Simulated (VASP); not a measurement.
Given:

```yaml
crystal:
  lattice:
    - [0.00000, 2.75807, 2.75807]
    - [2.75807, 0.00000, 2.75807]
    - [2.75807, 2.75807, 0.00000]
  atoms:
    - { symbol: Ca, position: [0.00000, 0.00000, 0.00000] }
    - { symbol: F, position: [0.25000, 0.25000, 0.25000] }
    - { symbol: F, position: [0.75000, 0.75000, 0.75000] }
```

The numbers are results of PBE GGA, VASP's PBE PAW potentials (set 64) (plane waves; VASP), not measurements. Numerical set-up: 600 eV cut-off, 6×6×6 Γ-centred mesh, Gaussian smearing of 0.050 eV, potentials Ca_sv F.

Each row applies one change to this cell, which was relaxed at other settings and keeps the small stress of the first row; at a fixed cut-off the stress holds a Pulay part, so it need not integrate to ΔE exactly. Stress is in GPa, positive when the cell is compressed; gaps are those on the k-mesh, and 0.00 means metallic.

```
change                                ΔE (meV/atom)    σxx    σyy    σzz  largest shear component, with its sign (GPa)  largest force (eV/Å)  gap (eV)
------------------------------------  -------------  -----  -----  -----  --------------------------------------------  --------------------  --------
none                                            0.0  -0.12  -0.12  -0.12                                          0.00                 0.000      7.11
isotropic strain of -1.0 %                      4.0   2.40   2.40   2.40                                          0.00                 0.000      7.28
atom 2 (F) moved by 0.025 Å along x             0.4  -0.10  -0.11  -0.11                                         -0.20                 0.107      7.10
shear strain γ_yz = +3.0 %                      1.3  -0.04  -0.03  -0.03                                         -1.04                 0.064      7.11
shear strain γ_xz = +4.0 %                      2.4   0.04   0.03   0.04                                         -1.38                 0.085      7.11
uniaxial strain of +1.5 % along z               1.1  -0.69  -0.69  -2.36                                          0.00                 0.000      6.99
uniaxial strain of +1.0 % along z               0.4  -0.51  -0.51  -1.63                                          0.00                 0.000      7.03
isotropic strain of +1.5 %                      5.3  -3.29  -3.29  -3.29                                          0.00                 0.000      6.85
atom 2 (F) moved by -0.150 Å along z           16.2   0.28   0.28   0.76                                          1.26                 0.652      7.04
```

Failed runs are left out, and for metals the shear rows, which the mesh's noise covers.

The compound is CaF2 in the fluorite structure.
